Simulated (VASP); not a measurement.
OSZICAR of a VASP run on CsBr (CsCl type):

File OSZICAR:
```
       N       E                     dE             d eps       ncg     rms          rms(c)
DAV:   1     0.583387116249E+02    0.58339E+02   -0.65357E+03   960   0.109E+03
DAV:   2    -0.387749054256E+02   -0.97114E+02   -0.90635E+02  1492   0.179E+02
DAV:   3    -0.458690556486E+02   -0.70942E+01   -0.70752E+01  1208   0.565E+01
DAV:   4    -0.459400391704E+02   -0.70984E-01   -0.70952E-01  1104   0.663E+00
DAV:   5    -0.459406521521E+02   -0.61298E-03   -0.61292E-03  1208   0.610E-01    0.173E+00
DAV:   6    -0.429812865426E+02    0.29594E+01   -0.61558E-01  1076   0.648E+00    0.142E+00
DAV:   7    -0.416307218497E+02    0.13506E+01   -0.47403E-01  1116   0.538E+00    0.582E-01
DAV:   8    -0.423353337803E+02   -0.70461E+00   -0.35238E-01   984   0.595E+00    0.435E-01
DAV:   9    -0.424023774743E+02   -0.67044E-01   -0.16796E-01   960   0.461E+00    0.273E-01
DAV:  10    -0.423367933741E+02    0.65584E-01   -0.17030E-01   968   0.450E+00    0.892E-02
DAV:  11    -0.423134565057E+02    0.23337E-01   -0.24557E-02  1004   0.193E+00    0.634E-02
DAV:  12    -0.423214717787E+02   -0.80153E-02   -0.10646E-02  1004   0.127E+00    0.580E-02
DAV:  13    -0.423209702079E+02    0.50157E-03   -0.32604E-04  1172   0.184E-01    0.349E-02
DAV:  14    -0.423245623130E+02   -0.35921E-02   -0.17673E-03   984   0.519E-01    0.771E-03
DAV:  15    -0.423245823639E+02   -0.20051E-04   -0.47868E-05  1148   0.884E-02    0.614E-03
DAV:  16    -0.423245846248E+02   -0.22609E-05   -0.57619E-07  1160   0.738E-03    0.572E-03
DAV:  17    -0.423245660072E+02    0.18618E-04   -0.20779E-06  1068   0.208E-02    0.584E-03
DAV:  18    -0.423246078079E+02   -0.41801E-04   -0.12709E-05  1000   0.494E-02    0.824E-03
DAV:  19    -0.423246122608E+02   -0.44529E-05   -0.33149E-06  1048   0.218E-02    0.915E-03
DAV:  20    -0.423246118778E+02    0.38301E-06   -0.90465E-07  1052   0.124E-02    0.752E-03
DAV:  21    -0.423246127050E+02   -0.82727E-06   -0.82216E-07  1028   0.959E-03    0.523E-03
DAV:  22    -0.423246127567E+02   -0.51662E-07   -0.69546E-08   760   0.295E-03
   1 F= -.42324613E+02 E0= -.42324613E+02  d E =-.226862E-16
```

**Question.** Which electronic solver shows in the log?

**Answer.** It is blocked Davidson (ALGO = Normal, or the opening steps of other solvers). The INCAR had ALGO = Normal.

**Question.** Can the final energy be trusted as converged?

**Answer.** The calculation finished and met its thresholds. It stopped with EDIFF = 1E-7, NELM = 100 (r2SCAN meta-GGA, plane waves, VASP's PBE PAW potentials (set 64)).

The compound is CsBr in the CsCl type structure. This cell was strained or had an atom moved on purpose.
